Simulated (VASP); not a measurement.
CaTlI3, 5 atoms in the cell. Symmetry: P4/mmm, No. 123, tetragonal system. Conventional cell: a = 6.216 Å, b = 6.216 Å, c = 6.052 Å, α = 90.00°, β = 90.00°, γ = 90.00°. Tl (site symmetry 4/mmm) has 12 I at 4.34 to 4.40 Å and 8 Ca at 5.34 Å within 5.7 Å. Ca (site symmetry 4/mmm) has 6 I at 3.03 to 3.11 Å within 4.0 Å. I (site symmetry 4/mmm) has 2 Ca at 3.03 Å within 4.0 Å. Within 4.1 Å of I (site symmetry mmm) lie 2 Ca at 3.11 Å.  This cell differs from its parent crystal: epitaxial xy strain +2.0%.

| Quantity | Value |
| --- | --- |
| Program | VASP 6.6.1 |
| Task | single point |
| Functional | r2SCAN |
| Potentials or basis | VASP PAW PBE potentials, release 64 (Tl_d, Ca_sv, I) |
| Cutoff | 520 eV |
| k mesh | 4 × 4 × 4 |
| Occupations | gaussian, width 0.01 eV |
| Spin | no spin polarisation |
| Dipole correction | no |
| Further INCAR settings | ALGO = Normal; EDIFF = 1e-06; NBANDS = 30 |

Potentials or basis: VASP PAW PBE potentials, release 64 (Tl_d, Ca_sv, I).

Command:

```sh
$ cat potpaw_PBE.64/Tl_d/POTCAR potpaw_PBE.64/Ca_sv/POTCAR potpaw_PBE.64/I/POTCAR > POTCAR
$ cp INCAR.step1 INCAR
$ mpirun -np 1 vasp_std > vasp.out
$ cp INCAR.step2 INCAR
$ mpirun -np 1 vasp_std > vasp.out
```

Hardware: 1 thread of Intel(R) Xeon(R) 6975P-C (Granite Rapids) (shared host).

Task: How long does it take, and how much memory?

Result: Run time: 3.8 min on 1 thread of Intel(R) Xeon(R) 6975P-C (Granite Rapids), with other jobs on the host, peak memory 0.45 GiB. Counts: k points 18.
